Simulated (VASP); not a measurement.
VASP input:

**INCAR**
```
SYSTEM = ZrN
PREC = Accurate
ENCUT = 520
EDIFF = 1E-6
NELM = 100
ALGO = Normal
LREAL = .FALSE.
LASPH = .TRUE.
ISMEAR = 1
SIGMA = 0.1
GGA = PE
LMAXMIX = 4
LWAVE = .FALSE.
LCHARG = .FALSE.
ISIF = 2
LEPSILON = .TRUE.
```

File KPOINTS:
```
Automatic mesh
0
Gamma
10 10 10
0 0 0
```

**POSCAR**
```
ZrN
1
    0.0000000000     2.2900000000     2.2900000000
    2.2900000000     0.0000000000     2.2900000000
    2.2900000000     2.2900000000     0.0000000000
Zr N
1 1
Direct
  0.0000000000   0.0000000000   0.0000000000
  0.5000000000   0.5000000000   0.5000000000
```

POTCAR, in this order: Zr_sv N (PBE.64 set). Program: vasp_std.

Output

OUTCAR:
```


 HEAD OF MICROSCOPIC STATIC DIELECTRIC TENSOR (INDEPENDENT PARTICLE, excluding Hartree and local field effects)
 ------------------------------------------------------
       13922.680664    -0.000000     0.000000
          -0.000000 13922.680664     0.000000
          -0.000000    -0.000000 13922.680664
 ------------------------------------------------------

 MACROSCOPIC STATIC DIELECTRIC TENSOR (including local field effects in DFT)
 ------------------------------------------------------
       13995.816582    -0.000000     0.000000
          -0.000000 13995.816582     0.000000
          -0.000000    -0.000000 13995.816582
 ------------------------------------------------------

 PIEZOELECTRIC TENSOR (including local field effects)  for field in x, y, z        (e  Angst)
          XX          YY          ZZ          XY          YZ          ZX
  --------------------------------------------------------------------------------
  x     0.00000     0.00000     0.00000     0.00000     0.00000     0.00000
  y     0.00000     0.00000     0.00000     0.00000     0.00000     0.00000
  z     0.00000     0.00000     0.00000     0.00000     0.00000     0.00000

 PIEZOELECTRIC TENSOR (including local field effects)  for field in x, y, z        (C/m^2)
          XX          YY          ZZ          XY          YZ          ZX
  --------------------------------------------------------------------------------
  x     0.00000     0.00000     0.00000     0.00000     0.00000     0.00000
  y     0.00000     0.00000     0.00000     0.00000     0.00000     0.00000
  z     0.00000     0.00000     0.00000     0.00000     0.00000     0.00000

 BORN EFFECTIVE CHARGES (including local field effects) (in |e|, cummulative output)
 ---------------------------------------------------------------------------------
 ion    1
    1   -39.93834     0.00000     0.00000
    2    -0.00000   -39.93834     0.00000
    3     0.00000     0.00000   -39.93834
 ion    2
    1    39.93834    -0.00000     0.00000
    2     0.00000    39.93834     0.00000
    3     0.00000     0.00000    39.93834
```
(Selected blocks of OUTCAR.)

Task: The run ends quietly. Is anything wrong with it?

Result: The cause: LEPSILON was set for a metal. The run ends without an error. Against the sound run, the energy per atom (σ→0) stays essentially unchanged; the pressure is nearly the same. To mend it, drop LEPSILON, since a metal has no finite static dielectric tensor or Born charges. The plain static run on this cell (PBE GGA, plane waves, VASP's PBE PAW potentials (set 64)) converges, and its OSZICAR ends with
```
   1 F= -.20364011E+02 E0= -.20363681E+02  d E =-.988252E-03
```

The compound is ZrN in the rock salt structure. The cell was not relaxed at this level. The electron count is odd and the run is not spin-polarised, which forces a metal.
